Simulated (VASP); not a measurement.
Write the native input for VASP 6.6.1 that does the following.

```yaml
Task: single point
Functional: PBE
Potentials_or_basis: VASP PAW PBE potentials, release 64 (Ir, Hf_pv)
Cutoff: 520 eV
k_mesh: 4 × 4 × 1
Occupations: fermi-dirac, width 0.05 eV
Spin: no spin polarisation
Dipole_correction: no
Further_INCAR_settings: ALGO = Normal; EDIFF = 1e-06; NBANDS = 26
```

The structure of HfIr3 lies in POSCAR:

```
HfIr3
1.0
   -4.0625950000      0.0000000000      0.0000000000
   -0.0079730000      4.0689120000      0.0000000000
    0.0000000000      0.0000000000    -13.7085550000
Ir Hf
3 1
Direct
    0.0013711731      0.5170549277      0.9141360997
    0.4696945679      0.4998365656      0.7706223595
    0.5745921745      0.9726206907      0.9237760654
    0.9600915045      0.0564472763      0.7888864289
```

The cell was built by a generator and needn't be a form met in nature.

The input as run:

INCAR

```
SYSTEM = HfIr3
  PREC = Accurate
  ENCUT = 520
  EDIFF = 1E-6
  ISMEAR = -1
  SIGMA = 0.05
  LREAL = .FALSE.
  LASPH = .TRUE.
  NELM = 100
  ALGO = Normal
  ISIF = 2
  LWAVE = .FALSE.
  LCHARG = .TRUE.
  GGA = PE
  LELF = .TRUE.
  LVHAR = .TRUE.
  NBANDS = 26
```

KPOINTS

```
regular mesh
0
G
  4 4 1
  0 0 0
```

Potentials or basis: VASP PAW PBE potentials, release 64 (Ir, Hf_pv).

Command:

```console
$ cat potpaw_PBE.64/Ir/POTCAR potpaw_PBE.64/Hf_pv/POTCAR > POTCAR
$ mpirun -np 1 vasp_std > vasp.out
```

It gave:

```
Largest force          : 2.236 eV/Å
Band gap on the k mesh : none (metal or under the smearing width)
```

Caveat: the k mesh is coarse (spacing up to 0.39 Å⁻¹), so the values aren't converged.

Run time: 60 s on 1 thread of Intel(R) Xeon(R) 6975P-C (Granite Rapids), on a shared host, peak memory 0.32 GiB.
